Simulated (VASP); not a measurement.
# LaBi (zincblende type) (F-43m) in VASP: notebook

The runs below take LaBi (zincblende type) through single point, with PBEsol.

Program: VASP 6.6.1. These are calculated values, not measurements. Logs are shortened: lines on timing, memory, paths and dates and some standing lists are left out, and cuts for length are marked.

### 1 The cell of the first run

Symmetry: F-43m, No. 216, cubic system. The conventional cell has a = 7.097 Å, b = 7.097 Å, c = 7.097 Å, α = 90.00°, β = 90.00°, γ = 90.00°. Within 4.0 Å of La (site symmetry -43m) lie 4 Bi at 3.07 Å. Bi (site symmetry -43m) has 4 La at 3.07 Å within 4.0 Å.

### 2 Single point, PBEsol (44.68 Å³/atom)

INCAR reads:

```
PREC     = Accurate       # precision mode
ENCUT    = 500            # plane-wave cutoff, eV
EDIFF    = 1E-6           # SCF threshold, eV
ISMEAR   = -1             # smearing method
SIGMA    = 0.1            # smearing width, eV
LREAL    = False          # projectors in reciprocal space
LASPH    = True           # aspherical terms in the spheres
NELM     = 200            # most SCF steps
ALGO     = Normal         # electronic algorithm
ISIF     = 2              # what is computed and relaxed
LWAVE    = False          # write WAVECAR
LCHARG   = False          # write CHGCAR
GGA      = PS             # functional
NBANDS   = 20             # bands
GGA_COMPAT= False        
LMAXMIX  = 6              # l up to which the mixer works
```

KPOINTS reads:

```
regular mesh
0
Gamma
  11 11 11
```

POSCAR reads:

```
LaBi
1.0
    0.0000000000      3.5485033482      3.5485033482
    3.5485033482      0.0000000000      3.5485033482
    3.5485033482      3.5485033482      0.0000000000
La Bi
1 1
Direct
    0.0000000000      0.0000000000      0.0000000000
    0.2500000000      0.2500000000      0.2500000000
```

Potentials or basis: VASP PAW PBE potentials, release 64 (La, Bi_d).

Launch:

```console
$ cat potpaw_PBE.64/La/POTCAR potpaw_PBE.64/Bi_d/POTCAR > POTCAR
$ mpirun -np 1 vasp_std > vasp.out
```

OUTCAR:

```text
PREC = Accurate
   ENCUT = 500
   EDIFF = 1E-6
   ISMEAR = -1
   LREAL = False
   LASPH = True
   NELM = 200
   ISIF = 2
   GGA = PS

 ion  position               nearest neighbor table
   1  0.000  0.000  0.000-   2 3.07   2 3.07   2 3.07   2 3.07
   2  0.250  0.250  0.250-   1 3.07   1 3.07   1 3.07   1 3.07

  LATTYP: Found a face centered cubic cell.
 ALAT       =     7.0970066964

  Lattice vectors:

 A1 = (   0.0000000000,   3.5485033482,   3.5485033482)
 A2 = (   3.5485033482,   0.0000000000,   3.5485033482)
 A3 = (   3.5485033482,   3.5485033482,   0.0000000000)

Analysis of symmetry for initial positions (statically):
=====================================================================
 Subroutine PRICEL returns:
 Original cell was already a primitive cell.

 Routine SETGRP: Setting up the symmetry group for a
 face centered cubic supercell.

 Subroutine GETGRP returns: Found 24 space group operations
 (whereof 24 operations were pure point group operations)
 out of a pool of 48 trial point group operations.

The static configuration has the point symmetry T_d .

Analysis of symmetry for dynamics (positions and initial velocities):
=====================================================================
 Subroutine PRICEL returns:
 Original cell was already a primitive cell.

 Routine SETGRP: Setting up the symmetry group for a
 face centered cubic supercell.

 Subroutine GETGRP returns: Found 24 space group operations
 (whereof 24 operations were pure point group operations)
 out of a pool of 48 trial point group operations.

The dynamic configuration has the point symmetry T_d .

 Subroutine INISYM returns: Found 24 space group operations
 (whereof 24 operations are pure point group operations),
 and found     1 'primitive' translations

----------------------------------------------------------------------------------------

                                     Primitive cell

  volume of cell :      89.3646

  direct lattice vectors                    reciprocal lattice vectors
     0.000000000  3.548503348  3.548503348    -0.140904475  0.140904475  0.140904475
     3.548503348  0.000000000  3.548503348     0.140904475 -0.140904475  0.140904475
     3.548503348  3.548503348  0.000000000     0.140904475  0.140904475 -0.140904475

  length of vectors
     5.018341561  5.018341561  5.018341561     0.244053709  0.244053709  0.244053709

  position of ions in fractional coordinates (direct lattice)
     0.000000000  0.000000000  0.000000000
     0.250000000  0.250000000  0.250000000

  ion indices of the primitive-cell ions
   primitive index   ion index
                 1           1
                 2           2

----------------------------------------------------------------------------------------

 KPOINTS: regular mesh

Automatic generation of k-mesh.
 Grid dimensions read from file:
 generate k-points for:   11   11   11

 Generating k-lattice:

  Cartesian coordinates                     Fractional coordinates (reciprocal lattice)
    -0.012809498  0.012809498  0.012809498     0.090909091  0.000000000  0.000000000
     0.012809498 -0.012809498  0.012809498     0.000000000  0.090909091  0.000000000
     0.012809498  0.012809498 -0.012809498     0.000000000  0.000000000  0.090909091

  Length of vectors
     0.022186701  0.022186701  0.022186701

  Shift w.r.t. Gamma in fractional coordinates (k-lattice)
     0.000000000  0.000000000  0.000000000

 Subroutine IBZKPT returns following result:
 ===========================================

 Found     56 irreducible k-points:

 Following reciprocal coordinates:
            Coordinates               Weight
  0.000000  0.000000  0.000000      1.000000
  0.090909  0.000000  0.000000      8.000000
  0.181818  0.000000  0.000000      8.000000
  0.272727  0.000000  0.000000      8.000000
  0.363636  0.000000  0.000000      8.000000
  0.454545  0.000000  0.000000      8.000000
[... 16 lines left out ...]
 -0.272727  0.181818  0.000000     24.000000
 -0.181818  0.181818  0.000000     12.000000
 [... further k-points ...]
   k-points           NKPTS =     56   k-points in BZ     NKDIM =     56   number of bands    NBANDS=     20
   number of dos      NEDOS =    301   number of ions     NIONS =      2
   total plane-waves  NPLWV =  64000
   dimension x,y,z NGX =    40 NGY =   40 NGZ =   40
   dimension x,y,z NGXF=    80 NGYF=   80 NGZF=   80
   ions per type =               1   1
   NGX,Y,Z   is equivalent  to a cutoff of  13.25, 13.25, 13.25 a.u.
   NGXF,Y,Z  is equivalent  to a cutoff of  26.50, 26.50, 26.50 a.u.
 SYSTEM =  unknown system
   PREC   = accura    normal or accurate (medium, high low for compatibility)
   ISTART =      0    job   : 0-new  1-cont  2-samecut
   ICHARG =      2    charge: 1-file 2-atom 10-const
   ISPIN  =      1    spin polarized calculation?
   LNONCOLLINEAR =      F non collinear calculations
   LSORBIT =      F    spin-orbit coupling
   LASPH  =      T    aspherical Exc in radial PAW
   ENCUT  =  500.0 eV  36.75 Ry    6.06 a.u.   9.15  9.15  9.15*2*pi/ulx,y,z
   NELM   =    200;   NELMIN=  2; NELMDL= -5     # of ELM steps
   EDIFF  = 0.1E-05   stopping-criterion for ELM
   LREAL  =      F    real-space projection
   EDIFFG = 0.1E-04   stopping-criterion for IOM
   NSW    =      0    number of steps for IOM
   IBRION =     -1    ionic relax: 0-MD 1-quasi-New 2-CG
   NFREE  =      0    steps in history (QN), initial steepest desc. (CG)
   ISIF   =      2    stress and relaxation
   ISYM   =      2    0-nonsym 1-usesym 2-fastsym
   POTIM  = 0.5000    time-step for ionic-motion
   TEBEG  =    0.0;   TEEND  =   0.0 temperature during run
   PSTRESS=    0.0 pullay stress
   NELECT =      26.0000    total number of electrons
   NUPDOWN=      -1.0000    fix difference up-down
   EMIN   =  10.00;   EMAX   =-10.00  energy-range for DOS
   EFERMI =   0.00;   METHOD = LEGACY
   ISMEAR =    -1;   SIGMA  =   0.10  broadening in eV -4-tet -1-fermi 0-gaus
   EFERMI_NEDOS =   21; number of points for ismear=-14 and -15
   IALGO  =     38    algorithm
   IMIX   =      4    mixing-type and parameters
     AMIX     =   0.40;   BMIX     =  1.00
     AMIX_MAG =   1.60;   BMIX_MAG =  1.00
  volume/ion in A,a.u.               =      44.68       301.53
  Fermi-wavevector in a.u.,A,eV,Ry     =   1.084786  2.049948 16.010800  1.176761
  Thomas-Fermi vector in A             =   2.220884
   LORBIT       =      0    0 simple, 1 ext, 2 COOP (PROOUT), +10 PAW based schemes
   GGA     = PS    functional components
   LHFCALC =     F    Hartree Fock is set to
   AEXX    =    0.0000 exact exchange contribution
   IVDW    =     0    specifies the selected vdW correction
   LEPSILON=     F    determine dielectric tensor
   LRPA    =     F    only Hartree local field effects (RPA)
 non-spin polarized calculation
  energy-cutoff  :      500.00
  volume of cell :       89.36
 maximum number of plane-waves:      2285
 NGX is ok and might be reduce to    40
   NGX = 19   NGY = 19   NGZ = 19

 number of electron      26.0000004 magnetization

 Free energy of the ion-electron system (eV)
  ---------------------------------------------------
  ext. energy  EPLUGINS =         0.00000000
  ---------------------------------------------------
  free energy    TOTEN  =       -10.44801702 eV

  energy without entropy =      -10.44661849  energy(sigma->0) =      -10.44731775

 E-fermi :   4.7627     XC(G=0):  -8.4606

 val. band max:        4.2017789289   @ k =  -0.3636   0.4545   0.1818
 cond. band min:       5.3246052273   @ k =  -0.3636   0.4545   0.0909
 fundamental gap:      1.1228262983
 Fermi energy:         4.7627208838

 k-point     1 :       0.0000    0.0000    0.0000
  band No.  band energies     occupation
      1     -28.2323      2.00000
      2     -16.8701      2.00000
      3     -16.8701      2.00000
      4     -16.8701      2.00000
      5     -16.7957      2.00000
      6     -16.7957      2.00000
[... 12 lines left out ...]
     19       6.6557      0.00000
     20       6.6557      0.00000

 k-point     2 :       0.0909    0.0000    0.0000
  band No.  band energies     occupation
      1     -28.2318      2.00000
      2     -16.8693      2.00000
      3     -16.8693      2.00000
      4     -16.8667      2.00000
      5     -16.7957      2.00000
      6     -16.7957      2.00000
[... 12 lines left out ...]
     19       6.6347      0.00000
     20       6.6566      0.00000

 k-point     3 :       0.1818    0.0000    0.0000
  band No.  band energies     occupation
      1     -28.2307      2.00000
      2     -16.8672      2.00000
      3     -16.8672      2.00000
      4     -16.8574      2.00000
      5     -16.7958      2.00000
      6     -16.7958      2.00000
[... 12 lines left out ...]
     19       6.6279      0.00000
     20       6.6576      0.00000

 k-point     4 :       0.2727    0.0000    0.0000
  band No.  band energies     occupation
      1     -28.2291      2.00000
      2     -16.8646      2.00000
      3     -16.8646      2.00000
      4     -16.8450      2.00000
      5     -16.7958      2.00000
      6     -16.7958      2.00000
[... 12 lines left out ...]
     19       6.6269      0.00000
     20       6.6593      0.00000

 k-point     5 :       0.3636    0.0000    0.0000
  band No.  band energies     occupation
      1     -28.2277      2.00000
      2     -16.8621      2.00000
      3     -16.8621      2.00000
      4     -16.8334      2.00000
      5     -16.7958      2.00000
      6     -16.7958      2.00000
[... 12 lines left out ...]
     19       6.6286      0.00000
     20       6.6609      0.00000
[... 353 lines left out ...]
      6     -16.7953      2.00000
[... 12 lines left out ...]
     19       6.6367      0.00000
     20       6.6825      0.00000

 k-point    22 :      -0.3636    0.1818    0.0000
  band No.  band energies     occupation
      1     -28.2264      2.00000
      2     -16.8590      2.00000
      3     -16.8568      2.00000
      4     -16.8257      2.00000
      5     -16.7962      2.00000
      6     -16.7958      2.00000
[... 12 lines left out ...]
     19       6.6282      0.00000
     20       6.6836      0.00000

 k-point    23 :      -0.2727    0.1818    0.0000
  band No.  band energies     occupation
      1     -28.2273      2.00000
      2     -16.8615      2.00000
      3     -16.8582      2.00000
      4     -16.8330      2.00000
      5     -16.7962      2.00000
      6     -16.7957      2.00000
[... 12 lines left out ...]
     19       6.6306      0.00000
     20       6.6922      0.00000

 k-point    24 :      -0.1818    0.1818    0.0000
  band No.  band energies     occupation
      1     -28.2286      2.00000
      2     -16.8643      2.00000
      3     -16.8609      2.00000
      4     -16.8429      2.00000
      5     -16.7963      2.00000
      6     -16.7954      2.00000
[... 12 lines left out ...]
     19       6.6329      0.00000
     20       6.7106      0.00000

 [... further k-points ...]

------------------------ aborting loop because EDIFF is reached ----------------------------------------

  FORCE on cell =-STRESS in cart. coord.  units (eV):
  Direction    XX          YY          ZZ          XY          YZ          ZX
  --------------------------------------------------------------------------------------
  -------------------------------------------------------------------------------------
  Total        1.7410792      1.7410792      1.7410792      0.0000000      0.0000000      0.0000000
  in kB       31.2150085     31.2150085     31.2150085      0.0000000      0.0000000      0.0000000
  external PRESSURE =      31.2150085 kB  Pullay stress =       0.0000000 kB

 VOLUME and BASIS-vectors are now :
 -----------------------------------------------------------------------------
  energy-cutoff  :      500.00
  volume of cell :       89.36
      direct lattice vectors                 reciprocal lattice vectors
     0.000000000  3.548503348  3.548503348    -0.140904475  0.140904475  0.140904475
     3.548503348  0.000000000  3.548503348     0.140904475 -0.140904475  0.140904475
     3.548503348  3.548503348  0.000000000     0.140904475  0.140904475 -0.140904475

 POSITION                                       TOTAL-FORCE (eV/Angst)
 -----------------------------------------------------------------------------------
      0.00000      0.00000      0.00000         0.000000      0.000000      0.000000
      1.77425      1.77425      1.77425        -0.000000     -0.000000     -0.000000
 -----------------------------------------------------------------------------------
    total drift:                                0.000000      0.000000      0.000000

  FREE ENERGIE OF THE ION-ELECTRON SYSTEM (eV)
  ---------------------------------------------------
  free  energy   TOTEN  =       -10.4480170226 eV

  energy  without entropy=      -10.4466184873  energy(sigma->0) =      -10.44731775
```

Run time: 2.7 min. Hardware: 1 thread of Intel Xeon (Emerald Rapids), shared host; peak memory 0.32 GiB.

What came out:

```
Free energy            : -10.4480 eV
Pressure               : 3.1 GPa
Band gap on the k mesh : 1.12 eV (least direct gap 1.13 eV)
```

Caveat: the cell stands under pressure; the PAW data sets were made with another functional, which shifts forces and pressure a little; spin-orbit coupling is left out, which moves the levels of the heavy elements; an odd mesh through Γ misses points on the zone boundary, where band edges can lie.

### 3 Single point, PBEsol (36.91 Å³/atom)

This run uses another cell than the first one, of 36.91 Å³/atom.

INCAR reads:

```
ALGO = Normal
EDIFF = 1E-6
ENCUT = 500
GGA = PS
GGA_COMPAT = F
ISIF = 2
ISMEAR = -1
LASPH = T
LCHARG = F
LMAXMIX = 6
LREAL = F
LWAVE = F
NBANDS = 20
NELM = 200
PREC = Accurate
SIGMA = 0.1
```

KPOINTS reads:

```
k-points
0
Gamma
  11 11 11
```

POSCAR reads:

```
LaBi
1.0
    0.0000000000      3.3295622657      3.3295622657
    3.3295622657      0.0000000000      3.3295622657
    3.3295622657      3.3295622657      0.0000000000
La Bi
1 1
Direct
    0.0000000000      0.0000000000      0.0000000000
    0.2500000000      0.2500000000      0.2500000000
```

Potentials or basis: VASP PAW PBE potentials, release 64 (La, Bi_d).

Launch:

```console
$ cat potpaw_PBE.64/La/POTCAR potpaw_PBE.64/Bi_d/POTCAR > POTCAR
$ mpirun -np 1 vasp_std > vasp.out
```

It took 2 min on 1 thread of Intel Xeon 8481C, shared host; peak memory 0.27 GiB.

It converged, with:

| Property | Result |
| --- | --- |
| Free energy | -9.6288 eV |
| Pressure | 15.4 GPa |
| Band gap on the k mesh | 0.81 eV |

Levels at points of the mesh, in eV from the valence-band top:
```
           k point  band 11  band 12  band 13  band 14  band 15  band 16
(0.00, 0.00, 0.00)    -1.62    -1.62    -1.62     1.22     2.51     2.51
```

Caveat: the cell stands under pressure; the PAW data sets were made with another functional, which shifts forces and pressure a little; spin-orbit coupling is left out, which moves the levels of the heavy elements; an odd mesh through Γ misses points on the zone boundary, where band edges can lie.

### 4 Single point, PBEsol (29.14 Å³/atom)

This run uses another cell than the first one, of 29.14 Å³/atom.

INCAR reads:

```
SYSTEM = LaBi
  PREC = Accurate
  ENCUT = 500
  EDIFF = 1E-6
  ISMEAR = -1
  SIGMA = 0.1
  LREAL = .False.
  LASPH = .True.
  NELM = 200
  ALGO = Normal
  ISIF = 2
  LWAVE = .False.
  LCHARG = .True.
  GGA = PS
  LELF = .True.
  LVHAR = .True.
  NBANDS = 20
  GGA_COMPAT = .False.
  LMAXMIX = 6
```

KPOINTS reads:

```
Automatic mesh
0
Gamma
  11 11 11
  0 0 0
```

POSCAR reads:

```
LaBi
1.0
    0.0000000000      3.0772753666      3.0772753666
    3.0772753666      0.0000000000      3.0772753666
    3.0772753666      3.0772753666      0.0000000000
La Bi
1 1
Direct
    0.0000000000      0.0000000000      0.0000000000
    0.2500000000      0.2500000000      0.2500000000
```

Launch:

```console
$ cat potpaw_PBE.64/La/POTCAR potpaw_PBE.64/Bi_d/POTCAR > POTCAR
$ mpirun -np 1 vasp_std > vasp.out
```

Wall time 1.8 min (1 thread of Intel Xeon 8481C, shared host); peak memory 0.23 GiB.

Results (log left out):

```yaml
Free_energy: -6.8729 eV
Pressure: 46.1 GPa
Band_gap_on_the_k_mesh: 0.35 eV (least direct gap 0.40 eV)
```

Levels at points of the mesh, in eV from the valence-band top:
```csv
k point,band 10,band 11,band 12,band 13,band 14,band 15,band 16,band 17
"(0.00, 0.00, 0.00)",-11.13,-2.46,-2.46,-2.46,0.88,2.45,2.45,2.71
```

Caveat: the cell stands under pressure; the PAW data sets were made with another functional, which shifts forces and pressure a little; spin-orbit coupling is left out, which moves the levels of the heavy elements; an odd mesh through Γ misses points on the zone boundary, where band edges can lie.

### 5 Single point, PBEsol (29.14 Å³/atom)

This run uses another cell than the first one, of 29.14 Å³/atom.

INCAR reads:

```
PREC = Accurate
ENCUT = 500
EDIFF = 1E-6
ISMEAR = -1
SIGMA = 0.1
LREAL = F
LASPH = T
NELM = 200
ALGO = Normal
ISIF = 2
LWAVE = F
LCHARG = F
GGA = PS
NBANDS = 20
GGA_COMPAT = F
LMAXMIX = 6
```

KPOINTS reads:

```
Automatic mesh
0
Gamma
  11 11 11
```

POSCAR is that of step 4.

Launch:

```console
$ cat potpaw_PBE.64/La/POTCAR potpaw_PBE.64/Bi_d/POTCAR > POTCAR
$ mpirun -np 1 vasp_std > vasp.out
```

It took 83 s on 1 thread of Intel Xeon 8481C, shared host; peak memory 0.23 GiB.

It converged, with:

```yaml
Free_energy: -6.8729 eV
Pressure: 46.1 GPa
Band_gap_on_the_k_mesh: 0.35 eV (least direct gap 0.40 eV)
```

Levels at points of the mesh, in eV from the valence-band top:
```tsv
k point	band 11	band 12	band 13	band 14	band 15	band 16
(0.00, 0.00, 0.00)	-2.46	-2.46	-2.46	0.88	2.45	2.45
```

Caveat: the cell stands under pressure; the PAW data sets were made with another functional, which shifts forces and pressure a little; spin-orbit coupling is left out, which moves the levels of the heavy elements; an odd mesh through Γ misses points on the zone boundary, where band edges can lie.

### 6 Summary

| cell | gap on the mesh (eV) | pressure (GPa) |
| --- | --- | --- |
| a = 5.018 Å, angles 60.0°, 2 atoms | 1.12 | 3.1 |
| a = 4.709 Å, angles 60.0°, 2 atoms | 0.81 | 15.4 |
| a = 4.352 Å, angles 60.0°, 2 atoms | 0.35 | 46.1 |

Alike in all rows: task single point; level PBEsol; potentials or basis VASP PAW PBE potentials, release 64 (La, Bi_d); no spin polarisation; k mesh 11 × 11 × 11; cutoff (eV) 500; smearing fermi-dirac 0.1 eV.

Caveats: the cell stands under pressure; the PAW data sets were made with another functional, which shifts forces and pressure a little; spin-orbit coupling is left out, which moves the levels of the heavy elements; an odd mesh through Γ misses points on the zone boundary, where band edges can lie.

Total energies depend on the potentials used, so only differences within one code and one set of settings carry meaning.
